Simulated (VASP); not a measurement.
A convergence study with VASP on InP (zinc blende): one setting is varied, all else stays as given below, so the limit is that of these other settings. The cell's lengths are 1 % over those of the tabulated start and one atom is moved, so it is off equilibrium.

```xyz
2
Lattice="0.0000 2.9644 2.9644 2.9644 0.0000 2.9644 2.9644 2.9644 0.0000" Properties=species:S:1:pos:R:3 pbc="T T T"
In     0.0000     0.0000     0.0000
P      1.5428     1.4822     1.4822
```

Computed with PBE GGA, VASP's PBE PAW potentials (set 64) (plane waves; VASP 6.6.1). The tightest run used: 1000 eV cut-off, 9×9×9 Γ-centred mesh, Gaussian smearing of 0.050 eV, potentials In_d P.

Gaps are read on the run's mesh, which can miss a band edge.

Q: The settings run are ENCUT = 150; ENCUT = 200; ENCUT = 250; ENCUT = 300; ENCUT = 350; ENCUT = 400; ENCUT = 450; ENCUT = 500; ENCUT = 550; ENCUT = 600; ENCUT = 650; ENCUT = 700; ENCUT = 750; ENCUT = 800; ENCUT = 850; ENCUT = 1000. From which on does the stress (every component) stay within 0.5 GPa of the tightest run?

A: From ENCUT = 250 on: it is off by 0.35 there and by no more than 0.5 in any finer run, while ENCUT = 200 is off by 11.22.
| setting | E (eV/atom) | pressure (GPa) | gap on the mesh (eV) | plane waves | difference judged (GPa) |
|---|---|---|---|---|---|
| ENCUT = 150 | -2.1266 | -138.41 | 0.327 | 229 | 139.45 |
| ENCUT = 200 | -4.1268 | -10.19 | 0.408 | 347 | 11.22 |
| ENCUT = 250 | -4.1929 | 0.67 | 0.416 | 489 | 0.35 |
| ENCUT = 300 | -4.1944 | 0.68 | 0.419 | 624 | 0.35 |
| ENCUT = 350 | -4.1948 | 0.76 | 0.421 | 785 | 0.27 |
| ENCUT = 400 | -4.1957 | 0.98 | 0.422 | 958 | 0.05 |
| ENCUT = 450 | -4.1959 | 1.02 | 0.423 | 1147 | 0.01 |
| ENCUT = 500 | -4.1957 | 0.99 | 0.422 | 1363 | 0.04 |
| ENCUT = 550 | -4.1956 | 0.99 | 0.422 | 1544 | 0.03 |
| ENCUT = 600 | -4.1957 | 1.02 | 0.422 | 1807 | 0.01 |
| ENCUT = 650 | -4.1958 | 1.03 | 0.422 | 1980 | 0.00 |
| ENCUT = 700 | -4.1958 | 1.03 | 0.422 | 2204 | 0.00 |
| ENCUT = 750 | -4.1957 | 1.02 | 0.422 | 2449 | 0.00 |
| ENCUT = 800 | -4.1958 | 1.02 | 0.422 | 2701 | 0.00 |
| ENCUT = 850 | -4.1957 | 1.03 | 0.422 | 2950 | 0.00 |
| ENCUT = 1000 | -4.1957 | 1.03 | 0.422 | 3765 | 0.00 |

Left out are rungs that failed or repeat a setting and relaxations that didn't move; long series are thinned to 24 rows.

The compound is InP in the zinc blende structure. The cell was not relaxed at this level, it is distorted from the ideal structure.
